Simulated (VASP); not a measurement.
ZnSe in VASP 6.6.1, single-point calculation

INCAR

```
EDIFF = 1E-7
ENCUT = 520
ISIF = 2
ISMEAR = -1
LASPH = .TRUE.
LREAL = .FALSE.
LWAVE = .FALSE.
IBRION = -1
AMIX = 3
PREC = Accurate
NBANDS = 16
NSW = 0
NELM = 95
GGA = PE
SIGMA = 0.02
LCHARG = .FALSE.
IMIX = 1
BMIX = 0.0001
```

KPOINTS

```
KPOINTS created by Atomic Simulation Environment
0
Gamma
8 8 8
0 0 0
```

POSCAR

```
Zn Se
 1.0000000000000000
     0.0000000000000000    2.8749069950999999    2.7824172340000000
     2.8749069950999999    0.0000000000000000    2.7824172340000000
     2.8749069950999999    2.8749069950999999    0.0000000000000000
 Zn  Se
   1   1
Cartesian
  0.0000000000000000  0.0000000000000000  0.0000000000000000
  1.4374534975500000  1.4374534975500000  1.3912086170000000
```

The recommended PBE PAW datasets give the neutral cell 18 valence electrons.

Command

```
mpirun -np 1 vasp_std
```

OSZICAR

```
N       E                     dE             d eps       ncg     rms          rms(c)
DAV:   1     0.871038097922E+02    0.87104E+02   -0.87334E+03  1888   0.128E+03
DAV:   2    -0.849243176238E+00   -0.87953E+02   -0.83151E+02  2152   0.252E+02
DAV:   3    -0.626787605465E+01   -0.54186E+01   -0.53996E+01  2280   0.609E+01
DAV:   4    -0.631176391240E+01   -0.43888E-01   -0.43884E-01  2336   0.587E+00
DAV:   5    -0.631197447474E+01   -0.21056E-03   -0.21056E-03  2424   0.366E-01    0.466E+00
DAV:   6    -0.174671447435E+02   -0.11155E+02   -0.37808E+01  2640   0.208E+02    0.133E+01
DAV:   7    -0.807814466912E+03   -0.79035E+03   -0.54028E+03  2856   0.522E+02    0.169E+02
DAV:   8    -0.218692491981E+05   -0.21061E+05   -0.13186E+05  3296   0.159E+03    0.836E+02
```

Standard output (part)

```
POSCAR found type information on POSCAR ZnSe
 POSCAR found :  2 types and       2 ions
 LDA part: xc-table for (Slater+PW92), standard interpolation
 POSCAR, INCAR and KPOINTS ok, starting setup
 WAVECAR not read
 entering main loop
|     EEEEEEE  RRRRRR   RRRRRR   OOOOOOO  RRRRRR      ###     ###     ###     |
|     E        R     R  R     R  O     O  R     R     ###     ###     ###     |
|     E        R     R  R     R  O     O  R     R     ###     ###     ###     |
|     EEEEE    RRRRRR   RRRRRR   O     O  RRRRRR       #       #       #      |
|     E        R    R   R    R   O     O  R    R      ###     ###     ###     |
|     EEEEEEE  R     R  R     R  OOOOOOO  R     R     ###     ###     ###     |
|     ERROR FEXCP: supplied Exchange-correletion table                        |
|      is too small, maximal index : 6004                                     |
|       ---->  I REFUSE TO CONTINUE WITH THIS SICK JOB ... BYE!!! <----       |
```

VASP stopped with an error.

The fault: mixing far too strong.

The run took about 27 s on one core of a shared host (Intel Xeon Platinum 8488C) and held 0.19 GiB at most.
